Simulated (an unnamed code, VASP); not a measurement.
**Cross-check of Te2Pd between VASP and the unnamed code**

Aim: how closely do two programs agree when they are given the same cell, functional and k mesh? The cell is taken from a series of runs on this material, whose earlier steps may have relaxed, scaled, displaced or heated it; both programs get it as it stands.

Main program and level: unnamed code; plane waves, with VASP 6.6.1 beside it; LDA.

**1. The starting structure**

The cell holds 3 atoms: 1 Pd and 2 Te. Cell: a = 3.713 Å, b = 3.741 Å, c = 31.000 Å, α = 90.0°, β = 90.0°, γ = 119.8°. Vacuum lies along c.

**2. VASP: zone-centre phonons, LDA**

Second derivatives magnify differences that forces hide, and they need a tight electronic threshold.

Lines of VASP's logs that name or quote its potential files are left out.

The input, INCAR:

```
SYSTEM = Te2Pd
PREC = Accurate
ENCUT = 500
EDIFF = 1E-08
NELM = 120
ISMEAR = 1
SIGMA = 0.2
LREAL = .FALSE.
ALGO = Normal
GGA = PW92
NBANDS = 17
LASPH = .TRUE.
LORBIT = 11
LWAVE = .FALSE.
LCHARG = .FALSE.
ISIF = 2
IBRION = 8
GGA_COMPAT = .FALSE.
NELMDL = -8
KPAR = 2
```

The input, POSCAR:

```
Te2Pd
1.0
    3.7128754435      0.0000000000      0.0000000000
   -1.8564377217      3.2479236921      0.0000000000
    0.0000000000      0.0000000000     31.0000000000
Pd Te
1 2
Direct
    0.3345192074      0.6690384149      0.3225806452
    0.6660737295      0.3321474592      0.3729860913
    0.6660737295      0.3321474592      0.2721751990
```

The input, KPOINTS:

```
Automatic mesh
0
Gamma
15 15 1
0 0 0
```

Potentials, in the order of the species: Pd and Te (LDA family, release 64).

The run is started by

```sh
$ mpirun -np 2 vasp_std
```

Numbers of over 12 decimals in the logs are rounded to 6 here.

The program printed:

```text
[banner, memory and clock lines left out]
running    2 mpi-ranks, on    1 nodes
 distrk:  each k-point on    1 cores,    2 groups
 distr:  one band on    1 cores,    1 groups

 POSCAR found type information on POSCAR PdTe
 POSCAR found :  2 types and       3 ions
|                                                                             |
|               ----> ADVICE to this user running VASP <----                  |
|                                                                             |
|     You enforced a specific xc type in the INCAR file but a different       |
|     [... a line on the potential file left out ...]
|     I HOPE YOU KNOW WHAT YOU ARE DOING!                                     |
|                                                                             |

 LDA part: xc-table for (Slater(with rela. corr.)+PW92), standard interpolation
 POSCAR, INCAR and KPOINTS ok, starting setup
 FFT: planning ... GRIDC
 FFT: planning ... GRID_SOFT
 FFT: planning ... GRID
 WAVECAR not read
 entering main loop
       N       E                     dE             d eps       ncg     rms          rms(c)
DAV:   1     0.157280919462E+03    0.15728E+03   -0.65274E+03  2176   0.868E+02
DAV:   2    -0.249687409047E+00   -0.15753E+03   -0.14967E+03  3302   0.159E+02
DAV:   3    -0.141815029013E+02   -0.13932E+02   -0.13814E+02  2545   0.582E+01
DAV:   4    -0.145039836315E+02   -0.32248E+00   -0.32186E+00  3474   0.992E+00
DAV:   5    -0.145073813609E+02   -0.33977E-02   -0.33976E-02  3489   0.102E+00
DAV:   6    -0.145074559808E+02   -0.74620E-04   -0.74619E-04  3528   0.977E-02
DAV:   7    -0.145074581492E+02   -0.21684E-05   -0.21681E-05  3491   0.160E-02
DAV:   8    -0.145074582229E+02   -0.73722E-07   -0.73900E-07  3570   0.215E-03    0.128E+01
DAV:   9    -0.142975699058E+02    0.20989E+00   -0.71448E-01  2635   0.812E+00    0.738E+00
DAV:  10    -0.143395278767E+02   -0.41958E-01   -0.10529E+00  2638   0.104E+01    0.266E+00
DAV:  11    -0.142014764487E+02    0.13805E+00   -0.54912E-01  2449   0.774E+00    0.413E-01
DAV:  12    -0.142032964712E+02   -0.18200E-02   -0.33206E-02  2865   0.108E+00    0.377E-01
DAV:  13    -0.142025285387E+02    0.76793E-03   -0.28937E-03  2815   0.525E-01    0.104E-01
DAV:  14    -0.142026773130E+02   -0.14877E-03   -0.20335E-04  2570   0.918E-02    0.781E-02
[...]
DAV:  25    -0.142033340393E+02   -0.11018E-05   -0.39400E-08  2194   0.122E-03    0.472E-04
DAV:  26    -0.142033342039E+02   -0.16458E-06   -0.32113E-09  2284   0.583E-04    0.259E-04
DAV:  27    -0.142033344320E+02   -0.22806E-06   -0.17016E-09  2179   0.127E-04    0.223E-04
DAV:  28    -0.142033345485E+02   -0.11653E-06   -0.12904E-09  2215   0.351E-04    0.111E-04
DAV:  29    -0.142033346247E+02   -0.76196E-07    0.12078E-10  2085   0.105E-04    0.107E-04
DAV:  30    -0.142033346505E+02   -0.25817E-07    0.43882E-10  1926   0.319E-05    0.927E-05
DAV:  31    -0.142033346617E+02   -0.11188E-07    0.48470E-10  1928   0.258E-05    0.117E-05
DAV:  32    -0.142033346660E+02   -0.42571E-08    0.51965E-10  1983   0.125E-05
   1 F= -.14203335E+02 E0= -.14200701E+02  d E =-.790032E-02
 Linear response reoptimize wavefunctions to high precision
DAV:   1    -0.142033346669E+02   -0.97043E-09    0.53066E-10  2162   0.979E-06
DAV:   2    -0.142033346669E+02    0.27285E-11    0.53288E-10  1918   0.304E-06
 Linear response DOF=           6
 Linear response progress:
  Degree of freedom:   1/  6
       N       E                     dE             d eps       ncg     rms          rms(c)
RMM:   1    -0.260511917271E+00   -0.26051E+00   -0.27923E-01  6830   0.341E+00
RMM:   2    -0.256540645704E+00    0.39713E-02   -0.65084E-03  5847   0.497E-01    0.153E-01
RMM:   3    -0.256770359203E+00   -0.22971E-03   -0.18369E-04  5862   0.950E-02    0.917E-02
RMM:   4    -0.257362381200E+00   -0.59202E-03   -0.31309E-04  6172   0.103E-01    0.172E-02
RMM:   5    -0.257295237187E+00    0.67144E-04   -0.93359E-06  6163   0.213E-02    0.983E-03
RMM:   6    -0.257250010827E+00    0.45226E-04   -0.53143E-06  6348   0.128E-02    0.165E-03
RMM:   7    -0.257253182856E+00   -0.31720E-05   -0.86719E-07  6545   0.481E-03    0.119E-03
RMM:   8    -0.257248312022E+00    0.48708E-05   -0.59053E-07  6644   0.128E-03    0.659E-04
RMM:   9    -0.257242795308E+00    0.55167E-05   -0.45277E-08  6639   0.771E-04    0.923E-05
RMM:  10    -0.257243324642E+00   -0.52933E-06   -0.14680E-08  7008   0.202E-04    0.580E-05
RMM:  11    -0.257243354209E+00   -0.29568E-07   -0.11971E-08  6783   0.583E-05    0.195E-05
RMM:  12    -0.257243498018E+00   -0.14381E-06   -0.15990E-08  6930   0.269E-05    0.586E-06
RMM:  13    -0.257243556386E+00   -0.58368E-07    0.10558E-09  6956   0.145E-05    0.198E-06
RMM:  14    -0.257243547660E+00    0.87260E-08   -0.69058E-10  6349   0.792E-06    0.132E-06
 first order change of Fermi-energy  -0.10779E-03
 force on displaced ion       1 direction 1 :  -7.097  -0.007   0.000
 Linear response progress:
  Degree of freedom:   2/  6
       N       E                     dE             d eps       ncg     rms          rms(c)
RMM:   1    -0.260450927324E+00   -0.26045E+00   -0.27818E-01  3898   0.341E+00
RMM:   2    -0.256577909292E+00    0.38730E-02   -0.64434E-03  3303   0.494E-01    0.153E-01
RMM:   3    -0.256811125082E+00   -0.23322E-03   -0.18455E-04  3317   0.947E-02    0.921E-02
[...]
RMM:  14    -0.257285162900E+00   -0.13743E-07    0.48306E-09  3866   0.108E-05    0.259E-06
RMM:  15    -0.257285140803E+00    0.22097E-07    0.30510E-09  3622   0.938E-06    0.117E-06
RMM:  16    -0.257285131024E+00    0.97786E-08   -0.14098E-09  3697   0.871E-06    0.999E-07
 first order change of Fermi-energy  -0.13567E-01
 force on displaced ion       1 direction 2 :  -0.000  -7.045   0.000
 Linear response progress:
  Degree of freedom:   3/  6
       N       E                     dE             d eps       ncg     rms          rms(c)
RMM:   1    -0.283298545403E+00   -0.28330E+00   -0.27025E-01  4041   0.336E+00
RMM:   2    -0.278171259147E+00    0.51273E-02   -0.65553E-03  3319   0.524E-01    0.176E-01
RMM:   3    -0.278371958421E+00   -0.20070E-03   -0.19281E-04  3430   0.996E-02    0.101E-01
RMM:   4    -0.278811263046E+00   -0.43930E-03   -0.12605E-04  3697   0.601E-02    0.281E-02
RMM:   5    -0.278860916506E+00   -0.49653E-04   -0.35364E-05  3827   0.252E-02    0.756E-03
RMM:   6    -0.278849306542E+00    0.11610E-04   -0.24902E-06  3775   0.787E-03    0.506E-03
RMM:   7    -0.278821175127E+00    0.28131E-04   -0.17958E-06  3804   0.739E-03    0.166E-03
RMM:   8    -0.278830688064E+00   -0.95129E-05   -0.32811E-07  3727   0.316E-03    0.710E-04
RMM:   9    -0.278828979181E+00    0.17089E-05   -0.19662E-08  3864   0.969E-04    0.343E-04
RMM:  10    -0.278827296300E+00    0.16829E-05   -0.20008E-08  3855   0.464E-04    0.726E-05
RMM:  11    -0.278827454453E+00   -0.15815E-06   -0.18958E-08  3796   0.158E-04    0.355E-05
RMM:  12    -0.278827528694E+00   -0.74241E-07   -0.26127E-08  3971   0.555E-05    0.229E-05
RMM:  13    -0.278827572687E+00   -0.43994E-07   -0.49044E-08  3989   0.460E-05    0.136E-05
RMM:  14    -0.278827591698E+00   -0.19011E-07   -0.41362E-08  4040   0.536E-05    0.107E-05
RMM:  15    -0.278827591477E+00    0.22055E-09   -0.97769E-09  4101   0.375E-05    0.103E-05
 first order change of Fermi-energy   0.37512E-03
 force on displaced ion       1 direction 3 :   0.000   0.003  -6.899
 Linear response progress:
  Degree of freedom:   4/  6
       N       E                     dE             d eps       ncg     rms          rms(c)
RMM:   1    -0.406388001263E-01   -0.40639E-01    0.23096E-02  9399   0.104E+00
RMM:   2    -0.399909893877E-01    0.64781E-03   -0.15839E-03  6184   0.225E-01    0.686E-02
RMM:   3    -0.399092064138E-01    0.81783E-04   -0.87891E-05  6210   0.559E-02    0.410E-02
RMM:   4    -0.398338271654E-01    0.75379E-04   -0.14049E-05  6607   0.209E-02    0.155E-02
RMM:   5    -0.398040499496E-01    0.29777E-04   -0.16523E-06  6755   0.706E-03    0.362E-03
RMM:   6    -0.398022800312E-01    0.17699E-05   -0.22012E-07  6897   0.299E-03    0.149E-03
RMM:   7    -0.398018424073E-01    0.43762E-06   -0.21765E-07  6912   0.814E-04    0.910E-04
RMM:   8    -0.398015488230E-01    0.29358E-06   -0.38444E-08  6970   0.246E-04    0.565E-04
RMM:   9    -0.398012660979E-01    0.28273E-06   -0.49309E-08  6843   0.278E-04    0.577E-05
RMM:  10    -0.398012162074E-01    0.49890E-07   -0.92508E-08  7036   0.698E-05    0.250E-05
RMM:  11    -0.398012073313E-01    0.88761E-08   -0.10097E-08  6955   0.292E-05    0.141E-05
 first order change of Fermi-energy  -0.16646E-03
 force on displaced ion       2 direction 1 :  -4.004   0.001  -0.000
 Linear response progress:
  Degree of freedom:   5/  6
       N       E                     dE             d eps       ncg     rms          rms(c)
RMM:   1    -0.409380120038E-01   -0.40938E-01    0.23248E-02  5292   0.105E+00
RMM:   2    -0.402302313012E-01    0.70778E-03   -0.15800E-03  3506   0.228E-01    0.697E-02
RMM:   3    -0.401512310874E-01    0.79000E-04   -0.85556E-05  3496   0.571E-02    0.418E-02
RMM:   4    -0.400774755013E-01    0.73756E-04   -0.12040E-05  3745   0.215E-02    0.160E-02
RMM:   5    -0.400490350913E-01    0.28440E-04    0.88828E-08  3831   0.864E-03    0.445E-03
RMM:   6    -0.400476286325E-01    0.14065E-05   -0.21565E-06  3852   0.507E-03    0.277E-03
RMM:   7    -0.400463974883E-01    0.12311E-05   -0.66101E-08  3881   0.187E-03    0.911E-04
RMM:   8    -0.400460424554E-01    0.35503E-06    0.89898E-08  3946   0.432E-04    0.419E-04
RMM:   9    -0.400458420530E-01    0.20040E-06   -0.77320E-08  3912   0.279E-04    0.137E-04
RMM:  10    -0.400457853711E-01    0.56682E-07    0.51648E-08  3909   0.168E-04    0.370E-05
RMM:  11    -0.400457642756E-01    0.21096E-07   -0.45793E-08  3945   0.381E-05    0.140E-05
RMM:  12    -0.400457590217E-01    0.52538E-08    0.34018E-09  3925   0.222E-05    0.592E-06
 first order change of Fermi-energy   0.65170E-02
 force on displaced ion       2 direction 2 :  -0.000  -4.017   0.003
 Linear response progress:
  Degree of freedom:   6/  6
       N       E                     dE             d eps       ncg     rms          rms(c)
RMM:   1    -0.807857575173E-01   -0.80786E-01    0.36745E-02  5038   0.105E+00
RMM:   2    -0.803015393380E-01    0.48422E-03   -0.16921E-03  3601   0.238E-01    0.180E-01
RMM:   3    -0.801953922657E-01    0.10615E-03   -0.16407E-04  3796   0.713E-02    0.114E-01
RMM:   4    -0.802114885151E-01   -0.16096E-04   -0.22979E-04  3942   0.666E-02    0.601E-02
RMM:   5    -0.801050771329E-01    0.10641E-03   -0.89711E-05  3841   0.416E-02    0.133E-02
RMM:   6    -0.801006823058E-01    0.43948E-05   -0.34105E-06  3804   0.929E-03    0.883E-03
RMM:   7    -0.800990380944E-01    0.16442E-05   -0.15080E-06  3869   0.702E-03    0.310E-03
RMM:   8    -0.800976061429E-01    0.14320E-05   -0.51215E-07  3873   0.435E-03    0.984E-04
RMM:   9    -0.800984359272E-01   -0.82978E-06   -0.34806E-09  3898   0.808E-04    0.573E-04
RMM:  10    -0.800991117278E-01   -0.67580E-06    0.10438E-08  3882   0.465E-04    0.228E-04
RMM:  11    -0.800995444880E-01   -0.43276E-06    0.11979E-08  3914   0.269E-04    0.147E-04
RMM:  12    -0.801004131348E-01   -0.86865E-06    0.84404E-08  3892   0.194E-04    0.909E-05
RMM:  13    -0.801004851390E-01   -0.72004E-07    0.51162E-08  4052   0.591E-05    0.420E-05
RMM:  14    -0.801011874581E-01   -0.70232E-06   -0.25118E-08  4044   0.148E-04    0.482E-05
RMM:  15    -0.801013009699E-01   -0.11351E-06   -0.74175E-08  4137   0.549E-05    0.121E-05
RMM:  16    -0.801013161408E-01   -0.15171E-07   -0.34165E-08  4136   0.417E-05    0.186E-05
RMM:  17    -0.801013155831E-01    0.55770E-09    0.74481E-09  4044   0.200E-05    0.636E-06
 first order change of Fermi-energy  -0.10855E+01
 force on displaced ion       2 direction 3 :  -0.000  -0.004  -6.709
 Linear response finished
```

Hardware: 2 MPI ranks of Intel Xeon 6975P-C (Granite Rapids), shared host.

From OUTCAR (step 2):

```text
ion  position               nearest neighbor table
   1  0.335  0.669  0.323-   2 2.66   3 2.66   2 2.66   2 2.66   3 2.66   3 2.66
   2  0.666  0.332  0.373-   1 2.66   1 2.66   1 2.66   3 3.13
   3  0.666  0.332  0.272-   1 2.66   1 2.66   1 2.66   2 3.13

  LATTYP: Found a base centered orthorhombic cell.
 ALAT       =     3.7128754435
 B/A-ratio  =     1.7495462703
 C/A-ratio  =     8.3493239867

 Subroutine GETGRP returns: Found  4 space group operations
 (whereof  2 operations were pure point group operations)

The static configuration has the point symmetry C_1h.
 The point group associated with its full space group is C_2v.

 Found     64 irreducible k-points:

   k-points           NKPTS =     64   k-points in BZ     NKDIM =     64   number of bands    NBANDS=     17

   dimension x,y,z NGX =    28 NGY =   28 NGZ =  240
   dimension x,y,z NGXF=    56 NGYF=   56 NGZF=  480

   ENCUT  =  500.0 eV  36.75 Ry    6.06 a.u.   6.77  6.82 56.52*2*pi/ulx,y,z

   NELECT =      22.0000    total number of electrons

 k-points in reciprocal lattice and weights: Automatic mesh
   0.00000000  0.00000000  0.00000000       0.004
   0.06666667  0.00000000  0.00000000       0.018
   0.13333333  0.00000000  0.00000000       0.018
   0.20000000 -0.00000000  0.00000000       0.018
   0.26666667  0.00000000  0.00000000       0.018
   0.33333333  0.00000000  0.00000000       0.018
   0.40000000  0.00000000  0.00000000       0.018
   0.46666667 -0.00000000  0.00000000       0.018
   0.00000000  0.06666667  0.00000000       0.009
[...]
0.00000000  0.46666667  0.00000000       0.009
   0.06666667  0.46666667  0.00000000       0.009

 average (electrostatic) potential at core
       1 -83.5802       2 -97.8699       3 -97.8699

  Total        0.3072377      0.1189473      0.0783804      0.0000000      0.0000000      0.0000000
  in kB        1.3167615      0.5097852      0.3359231      0.0000000      0.0000000      0.0000000
  external PRESSURE =       0.7208233 kB  Pullay stress =       0.0000000 kB

  energy-cutoff  :      500.00
  volume of cell :      373.83
      direct lattice vectors                 reciprocal lattice vectors
     3.712875444  0.000000000  0.000000000     0.269333032  0.153944503  0.000000000
    -1.856437722  3.247923692  0.000000000     0.000000000  0.307889007  0.000000000
     0.000000000  0.000000000 31.000000000     0.000000000  0.000000000  0.032258065

 POSITION                                       TOTAL-FORCE (eV/Angst)
 -----------------------------------------------------------------------------------
     -0.00000      2.17299     10.00000        -0.000000     -0.000682     -0.000000
      1.85644      1.07879     11.56257         0.000000      0.000341      0.027235
      1.85644      1.07879      8.43743         0.000000      0.000341     -0.027235
 -----------------------------------------------------------------------------------
    total drift:                                0.000000      0.000374      0.000024

 Eigenvectors and eigenvalues of the dynamical matrix
 ----------------------------------------------------

   1 f  =    4.806210 THz    30.198308 2PiTHz  160.317911 cm-1    19.876879 meV
             X         Y         Z           dx          dy          dz
     -0.000000  2.172986 10.000000    -0.840008   -0.000000    0.000000
      1.856438  1.078790 11.562569     0.383657    0.000000   -0.000000
      1.856438  1.078790  8.437431     0.383657    0.000000    0.000000

   2 f  =    4.790040 THz    30.096708 2PiTHz  159.778531 cm-1    19.810004 meV
             X         Y         Z           dx          dy          dz
     -0.000000  2.172986 10.000000     0.000000   -0.839535    0.000000
      1.856438  1.078790 11.562569    -0.000000    0.383795   -0.017065
      1.856438  1.078790  8.437431    -0.000000    0.383795    0.017065

   3 f  =    4.736468 THz    29.760104 2PiTHz  157.991554 cm-1    19.588447 meV
             X         Y         Z           dx          dy          dz
     -0.000000  2.172986 10.000000    -0.000000   -0.000000   -0.840396
      1.856438  1.078790 11.562569     0.000000    0.005453    0.383194
      1.856438  1.078790  8.437431    -0.000000   -0.005453    0.383194

   4 f  =    4.371666 THz    27.467986 2PiTHz  145.823073 cm-1    18.079749 meV
             X         Y         Z           dx          dy          dz
     -0.000000  2.172986 10.000000     0.000000   -0.020383   -0.000000
      1.856438  1.078790 11.562569    -0.000000    0.009138    0.706901
      1.856438  1.078790  8.437431    -0.000000    0.009138   -0.706901

   5 f  =    2.936600 THz    18.451201 2PiTHz   97.954427 cm-1    12.144796 meV
             X         Y         Z           dx          dy          dz
     -0.000000  2.172986 10.000000    -0.000000    0.000000   -0.006404
      1.856438  1.078790 11.562569    -0.000000   -0.707086    0.003040
      1.856438  1.078790  8.437431     0.000000    0.707086    0.003040

   6 f  =    2.921901 THz    18.358843 2PiTHz   97.464112 cm-1    12.084004 meV
             X         Y         Z           dx          dy          dz
     -0.000000  2.172986 10.000000    -0.000000    0.000000   -0.000000
      1.856438  1.078790 11.562569     0.707107   -0.000000    0.000000
      1.856438  1.078790  8.437431    -0.707107    0.000000    0.000000

   7 f/i=    0.000523 THz     0.003288 2PiTHz    0.017457 cm-1     0.002164 meV
             X         Y         Z           dx          dy          dz
     -0.000000  2.172986 10.000000     0.542574   -0.000000   -0.000000
      1.856438  1.078790 11.562569     0.593976   -0.000000   -0.000000
      1.856438  1.078790  8.437431     0.593976   -0.000000   -0.000000

   8 f/i=    0.002684 THz     0.016867 2PiTHz    0.089544 cm-1     0.011102 meV
             X         Y         Z           dx          dy          dz
     -0.000000  2.172986 10.000000     0.000000    0.542922    0.000000
      1.856438  1.078790 11.562569     0.000000    0.593816    0.000152
      1.856438  1.078790  8.437431     0.000000    0.593816   -0.000152

   9 f/i=    0.003115 THz     0.019571 2PiTHz    0.103897 cm-1     0.012882 meV
             X         Y         Z           dx          dy          dz
     -0.000000  2.172986 10.000000     0.000000   -0.000000    0.541935
      1.856438  1.078790 11.562569     0.000000    0.000101    0.594267
      1.856438  1.078790  8.437431     0.000000   -0.000101    0.594267

 ELASTIC MODULI CONTR FROM IONIC RELAXATION (kBar)
 Direction    XX          YY          ZZ          XY          YZ          ZX
 --------------------------------------------------------------------------------
 XX        -174.1563    -90.3797   -168.3910     -0.0000      0.0000     -0.0000
 YY         -90.3797   -158.0673   -158.3838     -0.0000     -0.0000     -0.0000
 ZZ        -168.3910   -158.3838   -208.1589     -0.0000      0.0000     -0.0000
 XY          -0.0000     -0.0000     -0.0000    -35.4572     -0.0000     -0.0000
 YZ           0.0000     -0.0000      0.0000     -0.0000    -91.1057     -0.0000
 ZX          -0.0000     -0.0000     -0.0000     -0.0000     -0.0000    -80.2027
 --------------------------------------------------------------------------------
```

(Continued in part 2 of 2.)

[Lines on the potential files, build, host, timing and source positions are cut from VASP's logs without a mark.]

[Logs are printed without paths, hosts, clocks, repeated set-up lines and the standing remarks that a program may print on its own settings, such as how far it seeks lower states.]

[Hosts, paths, dates, database ids (printed as entryN), source tags and the programs' standing remarks are cut or masked in the printed files.]

[VASP runs that did not converge can be left out without a line of their own.]
